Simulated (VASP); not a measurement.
VASP runs on MoAs (space group Pnma) share one base input (LDA (Ceperley-Alder, Perdew-Zunger), plane waves, VASP's LDA PAW potentials (set 64)) and change the settings named in each case.

KPOINTS:
```
Automatic mesh
0
G
3 5 3
0 0 0
```

### POSCAR
```
MoAs
6.033250
  1.0000000000   0.0000000000   0.0000000000
  0.0000000000   0.5609000124   0.0000000000
  0.0000000000   0.0000000000   1.0567157005
Mo As
4 4
Cart
  0.5143400000   0.1402250031   0.7213669729
  0.4856600000   0.4206750093   0.3353487276
  0.9856600000   0.4206750093   0.1930091227
  0.0143400000   0.1402250031   0.8637065778
  0.6886600000   0.1402250031   0.0738327260
  0.3113400000   0.4206750093   0.9828829745
  0.8113400000   0.4206750093   0.6021905762
  0.1886600000   0.1402250031   0.4545251243
```

INCAR:
```
SYSTEM = MoAs
PREC = Accurate
ENCUT = 300
EDIFF = 1E-6
NELM = 100
ALGO = Normal
LREAL = .FALSE.
LASPH = .TRUE.
ISMEAR = -1
SIGMA = 0.1
LMAXMIX = 4
LWAVE = .FALSE.
LCHARG = .FALSE.
ISIF = 2
```

POTCAR, in this order: Mo_sv As (LDA.64 set). Program: vasp_std.

```
change                                                                                                                                                                                      E(σ→0) (eV/atom)  pressure (GPa)  −TS (eV)
------------------------------------------------------------------------------------------------------------------------------------------------------------------------------------------  ----------------  --------------  --------
base run                                                                                                                                                                                             -9.0513           -6.93   -0.1718
GGA = PS, POTCAR Mo_sv As (PBE.64 set)                                                                                                                                                               -8.7223           -3.66         …
GGA_COMPAT = .FALSE., LNONCOLLINEAR = .TRUE., LSORBIT = .TRUE., MAGMOM = 0.0 0.0 0.0 0.0 0.0 0.0 0.0 0.0 0.0 0.0 0.0 0.0 0.0 0.0 0.0 0.0 0.0 0.0 0.0 0.0 0.0 0.0 0.0 0.0, program vasp_ncl           -9.1111               …         …
KPOINTS 1×2×1 Γ-centred mesh                                                                                                                                                                         -8.7696           -3.66   -0.3118
```

Question: What belongs in the gaps?

Answer: 
- GGA_COMPAT = .FALSE., LNONCOLLINEAR = .TRUE., LSORBIT = .TRUE., MAGMOM = 0.0 0.0 0.0 0.0 0.0 0.0 0.0 0.0 0.0 0.0 0.0 0.0 0.0 0.0 0.0 0.0 0.0 0.0 0.0 0.0 0.0 0.0 0.0 0.0, program vasp_ncl, pressure (GPa): -6.86
- GGA_COMPAT = .FALSE., LNONCOLLINEAR = .TRUE., LSORBIT = .TRUE., MAGMOM = 0.0 0.0 0.0 0.0 0.0 0.0 0.0 0.0 0.0 0.0 0.0 0.0 0.0 0.0 0.0 0.0 0.0 0.0 0.0 0.0 0.0 0.0 0.0 0.0, program vasp_ncl, −TS (eV): -0.1716
- GGA = PS, POTCAR Mo_sv As (PBE.64 set), −TS (eV): -0.1691

Energies of different potentials or functionals have different zeros.  At 300 eV the pressure can carry a Pulay error.

Left out are runs that ran out of time, are held back, or changed the cell or the kind of run, fixed moments of cells without a moment, rows past the twelfth, gaps on odd meshes, pressures of charged cells and columns that move by less than the noise.

The structure comes from a computed database's MoAs entry (Pnma); how it stands against other phases isn't given here. The cell was not relaxed at this level.
